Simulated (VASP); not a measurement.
# ScInTeSe (I4/mmm) in VASP: single point with PBE

Aim: the single point of ScInTeSe with PBE.

Program: VASP 6.6.1. These are calculated values, not measurements. Logs are shortened: lines on timing, memory, paths and dates and some standing lists are left out, and cuts for length are marked.

## Step 1: The cell of the first run

The structure is tetragonal, space group I4/mmm (No. 139). Conventional cell: a = 5.951 Å, b = 5.951 Å, c = 11.951 Å, α = 90.00°, β = 90.00°, γ = 90.00°. Within 3.9 Å of Sc (site symmetry 4/mmm) lie 4 Se at 2.98 Å and 2 Te at 3.00 Å. Within 3.9 Å of Sc (site symmetry 4/mmm) lie 4 Se at 2.98 Å and 2 Te at 2.98 Å. Within 3.9 Å of In (site symmetry -4m2) lie 4 Te at 2.98 Å and 2 Se at 2.99 Å. Within 3.9 Å of Te (site symmetry 4mm) lie 4 In at 2.98 Å and 2 Sc at 2.98 to 3.00 Å. Se (site symmetry mmm) has 4 Sc at 2.98 Å and 2 In at 2.99 Å within 3.9 Å.

The cell was generated, and may not be a known phase.

## Step 2: Single point, PBE

Contents of INCAR:

```
PREC     = Accurate       # precision mode
ENCUT    = 500            # plane-wave cutoff, eV
EDIFF    = 1E-6           # SCF threshold, eV
ISMEAR   = 0              # smearing method
SIGMA    = 0.15           # smearing width, eV
LREAL    = F              # projectors in reciprocal space
LASPH    = T              # aspherical terms in the spheres
NELM     = 120            # most SCF steps
ALGO     = Normal         # electronic algorithm
ISIF     = 2              # what is computed and relaxed
LWAVE    = F              # write WAVECAR
LCHARG   = F              # write CHGCAR
GGA      = PE             # functional
NBANDS   = 46             # bands
GGA_COMPAT= F
```

Contents of KPOINTS:

```
regular mesh
0
Gamma
  3 3 3
```

Contents of POSCAR:

```
ScInTeSe
1.0
   -2.9757338671      2.9757338671      5.9753800774
    2.9757338671     -2.9757338671      5.9753800774
    2.9757338671      2.9757338671     -5.9753800774
Sc In Te Se
2 2 2 2
Direct
    0.5000000000      0.5000000000      0.0000000000
    0.0000000000      0.0000000000      0.0000000000
    0.7500000000      0.2500000000      0.5000000000
    0.2500000000      0.7500000000      0.5000000000
    0.2490849024      0.2490849024      0.0000000000
    0.7509150976      0.7509150976      0.0000000000
    0.5000000000      0.0000000000      0.5000000000
    0.0000000000      0.5000000000      0.5000000000
```

Potentials or basis: VASP PAW PBE potentials, release 64 (Sc_sv, In_d, Te, Se).

Run with:

```bash
cat potpaw_PBE.64/Sc_sv/POTCAR potpaw_PBE.64/In_d/POTCAR potpaw_PBE.64/Te/POTCAR potpaw_PBE.64/Se/POTCAR > POTCAR
mpirun -np 1 vasp_std > vasp.out
```

OUTCAR:

```text
PREC = Accurate
   ENCUT = 500
   EDIFF = 1E-6
   ISMEAR = 0
   LREAL = F
   LASPH = T
   NELM = 120
   ISIF = 2
   GGA = PE

 ion  position               nearest neighbor table
   1  0.500  0.500  0.000-   7 2.98   8 2.98   7 2.98   8 2.98   5 3.00   6 3.00
   2  0.000  0.000  0.000-   7 2.98   8 2.98   8 2.98   7 2.98   5 2.98   6 2.98
   3  0.750  0.250  0.500-   6 2.98   5 2.98   6 2.98   5 2.98   7 2.99   8 2.99
   4  0.250  0.750  0.500-   6 2.98   5 2.98   6 2.98   5 2.98   7 2.99   8 2.99
   5  0.249  0.249  0.000-   3 2.98   4 2.98   3 2.98   4 2.98   2 2.98   1 3.00
   6  0.751  0.751  0.000-   3 2.98   4 2.98   3 2.98   4 2.98   2 2.98   1 3.00
   7  0.500  0.000  0.500-   1 2.98   2 2.98   1 2.98   2 2.98   3 2.99   4 2.99
   8  0.000  0.500  0.500-   1 2.98   2 2.98   2 2.98   1 2.98   3 2.99   4 2.99

  LATTYP: Found a body centered tetragonal cell.
 ALAT       =     5.9514677342
 C/A-ratio  =     2.0080357802

  Lattice vectors:

 A1 = (  -2.9757338671,   2.9757338671,   5.9753800774)
 A2 = (   2.9757338671,  -2.9757338671,   5.9753800774)
 A3 = (   2.9757338671,   2.9757338671,  -5.9753800774)

Analysis of symmetry for initial positions (statically):
=====================================================================
 Subroutine PRICEL returns:
 Original cell was already a primitive cell.

 Routine SETGRP: Setting up the symmetry group for a
 body centered tetragonal supercell.

 Subroutine GETGRP returns: Found 16 space group operations
 (whereof 16 operations were pure point group operations)
 out of a pool of 16 trial point group operations.

The static configuration has the point symmetry D_4h.

Analysis of symmetry for dynamics (positions and initial velocities):
=====================================================================
 Subroutine PRICEL returns:
 Original cell was already a primitive cell.

 Routine SETGRP: Setting up the symmetry group for a
 body centered tetragonal supercell.

 Subroutine GETGRP returns: Found 16 space group operations
 (whereof 16 operations were pure point group operations)
 out of a pool of 16 trial point group operations.

The dynamic configuration has the point symmetry D_4h.

 Subroutine INISYM returns: Found 16 space group operations
 (whereof 16 operations are pure point group operations),
 and found     1 'primitive' translations

[... 93 lines left out ...]
   ISIF   =      2    stress and relaxation
   ISYM   =      2    0-nonsym 1-usesym 2-fastsym
   POTIM  = 0.5000    time-step for ionic-motion
   TEBEG  =    0.0;   TEEND  =   0.0 temperature during run
   PSTRESS=    0.0 pullay stress
   NELECT =      72.0000    total number of electrons
   NUPDOWN=      -1.0000    fix difference up-down
   EMIN   =  10.00;   EMAX   =-10.00  energy-range for DOS
   EFERMI =   0.00;   METHOD = LEGACY
   ISMEAR =     0;   SIGMA  =   0.15  broadening in eV -4-tet -1-fermi 0-gaus
   EFERMI_NEDOS =   21; number of points for ismear=-14 and -15
   IALGO  =     38    algorithm
   IMIX   =      4    mixing-type and parameters
     AMIX     =   0.40;   BMIX     =  1.00
     AMIX_MAG =   1.60;   BMIX_MAG =  1.00
  volume/ion in A,a.u.               =      26.46       178.53
  Fermi-wavevector in a.u.,A,eV,Ry     =   1.142829  2.159633 17.769987  1.306057
  Thomas-Fermi vector in A             =   2.279525
   LORBIT       =      0    0 simple, 1 ext, 2 COOP (PROOUT), +10 PAW based schemes
   GGA     = PE    functional components
   LHFCALC =     F    Hartree Fock is set to
   AEXX    =    0.0000 exact exchange contribution
   IVDW    =     0    specifies the selected vdW correction
   LEPSILON=     F    determine dielectric tensor
   LRPA    =     F    only Hartree local field effects (RPA)
 non-spin polarized calculation
 Gauss-broadening in eV      SIGMA  =   0.15
  energy-cutoff  :      500.00
  volume of cell :      211.65
 maximum number of plane-waves:      5421
 NGX is ok and might be reduce to    54
   NGX = 27   NGY = 27   NGZ = 27

 number of electron      71.9999992 magnetization

 Free energy of the ion-electron system (eV)
  ---------------------------------------------------
  ext. energy  EPLUGINS =         0.00000000
  ---------------------------------------------------
  free energy    TOTEN  =       -37.02181071 eV

  energy without entropy =      -36.94820034  energy(sigma->0) =      -36.98500553

 E-fermi :   6.2932     XC(G=0):  -9.7039

 val. band max:        6.2397488559   @ k =   0.3333   0.0000   0.0000
 cond. band min:       6.3716394538   @ k =  -0.3333   0.3333   0.0000
 fundamental gap:      0.1318905979
 Fermi energy:         6.2931987901

 k-point     1 :       0.0000    0.0000    0.0000
  band No.  band energies     occupation
      1     -44.8311      2.00000
      2     -44.8090      2.00000
      3     -23.4757      2.00000
      4     -23.4757      2.00000
      5     -23.4523      2.00000
      6     -23.4523      2.00000
[... 283 lines left out ...]
     45       7.3771      0.00000
     46       7.4770      0.00000

------------------------ aborting loop because EDIFF is reached ----------------------------------------

  FORCE on cell =-STRESS in cart. coord.  units (eV):
  Direction    XX          YY          ZZ          XY          YZ          ZX
  --------------------------------------------------------------------------------------
  -------------------------------------------------------------------------------------
  Total        0.4553497      0.4553497      0.3104437      0.0000000     -0.0000000      0.0000000
  in kB        3.4470050      3.4470050      2.3500641      0.0000000     -0.0000000      0.0000000
  external PRESSURE =       3.0813580 kB  Pullay stress =       0.0000000 kB

 VOLUME and BASIS-vectors are now :
 -----------------------------------------------------------------------------
  energy-cutoff  :      500.00
  volume of cell :      211.65
      direct lattice vectors                 reciprocal lattice vectors
    -2.975733867  2.975733867  5.975380077     0.000000000  0.168025779  0.083676686
     2.975733867 -2.975733867  5.975380077     0.168025779  0.000000000  0.083676686
     2.975733867  2.975733867 -5.975380077     0.168025779  0.168025779  0.000000000

 POSITION                                       TOTAL-FORCE (eV/Angst)
 -----------------------------------------------------------------------------------
      0.00000      0.00000      5.97538         0.000000      0.000000      0.000000
      0.00000      0.00000      0.00000         0.000000      0.000000      0.000000
      0.00000      2.97573      2.98769         0.000000      0.000000     -0.000000
      2.97573      0.00000      2.98769         0.000000      0.000000     -0.000000
      0.00000      0.00000      2.97675        -0.000000     -0.000000      0.055875
      0.00000      0.00000      8.97401        -0.000000     -0.000000     -0.055875
      0.00000      2.97573      0.00000         0.000000      0.000000     -0.000000
      2.97573      0.00000      0.00000         0.000000      0.000000      0.000000
 -----------------------------------------------------------------------------------
    total drift:                                0.000000      0.000000      0.000000

  FREE ENERGIE OF THE ION-ELECTRON SYSTEM (eV)
  ---------------------------------------------------
  free  energy   TOTEN  =       -37.0218107103 eV

  energy  without entropy=      -36.9482003418  energy(sigma->0) =      -36.98500553
```

OSZICAR:

```text
N       E                     dE             d eps       ncg     rms          rms(c)
DAV:   1     0.865485124781E+03    0.86549E+03   -0.29734E+04   552   0.158E+03
DAV:   2     0.869483883564E+02   -0.77854E+03   -0.76664E+03   576   0.518E+02
DAV:   3    -0.330189302239E+02   -0.11997E+03   -0.11699E+03   786   0.209E+02
DAV:   4    -0.413302374852E+02   -0.83113E+01   -0.82313E+01   872   0.531E+01
DAV:   5    -0.416554592109E+02   -0.32522E+00   -0.32425E+00   888   0.109E+01    0.149E+01
DAV:   6    -0.372598243936E+02    0.43956E+01   -0.22198E+01   872   0.208E+01    0.549E+00
DAV:   7    -0.371478650063E+02    0.11196E+00   -0.36541E+00   802   0.120E+01    0.396E+00
DAV:   8    -0.370603683852E+02    0.87497E-01   -0.85619E-01   802   0.558E+00    0.164E+00
DAV:   9    -0.370223838192E+02    0.37985E-01   -0.20124E-01   858   0.297E+00    0.506E-01
DAV:  10    -0.370222945393E+02    0.89280E-04   -0.20515E-02   864   0.101E+00    0.280E-01
DAV:  11    -0.370221174198E+02    0.17712E-03   -0.28676E-03   820   0.279E-01    0.222E-01
DAV:  12    -0.370218039317E+02    0.31349E-03   -0.12265E-03   842   0.230E-01    0.647E-02
DAV:  13    -0.370218173703E+02   -0.13439E-04   -0.15051E-04   772   0.764E-02    0.266E-02
DAV:  14    -0.370218142179E+02    0.31524E-05   -0.22975E-05   748   0.247E-02    0.122E-02
DAV:  15    -0.370218105444E+02    0.36736E-05   -0.76487E-06   680   0.175E-02    0.292E-03
DAV:  16    -0.370218107103E+02   -0.16588E-06   -0.51136E-07   416   0.543E-03
   1 F= -.37021811E+02 E0= -.36985006E+02  d E =-.736104E-01
```

stdout:

```text
POSCAR found type information on POSCAR ScInTeSe
 POSCAR found :  4 types and       8 ions
 scaLAPACK will be used
 LDA part: xc-table for (Slater+PW92), standard interpolation
 POSCAR, INCAR and KPOINTS ok, starting setup
 FFT: planning ... GRIDC
 FFT: planning ... GRID_SOFT
 FFT: planning ... GRID
 WAVECAR not read
 entering main loop
```

It used 120 s of CPU time on 1 thread of Intel(R) Xeon(R) Processor (Emerald Rapids) (shared host).

Results:

```
Free energy            : -37.0218 eV
Pressure               : 0.3 GPa
Largest force          : 0.056 eV/Å
Band gap on the k mesh : zero (bands 36 and 37 overlap by 0.74 eV)
```

Forces on the atoms (eV/Å):
```
Sc   0.000  0.000  0.000
Sc   0.000  0.000  0.000
In   0.000  0.000  0.000
In   0.000  0.000  0.000
Te   0.000  0.000  0.056
Te   0.000  0.000 -0.056
Se   0.000  0.000  0.000
Se   0.000  0.000  0.000
```

Stress tensor (GPa, compression positive):
```
0.34 0.00 0.00
0.00 0.34 0.00
0.00 0.00 0.24
```

Caveat: the k points lie up to 0.39 Å⁻¹ apart, too coarse for converged energies and pressures of a metal; spin-orbit coupling is left out, which moves the levels of the heavy elements.

The gap in the log of VASP goes by the Fermi energy; the results here count the filled bands.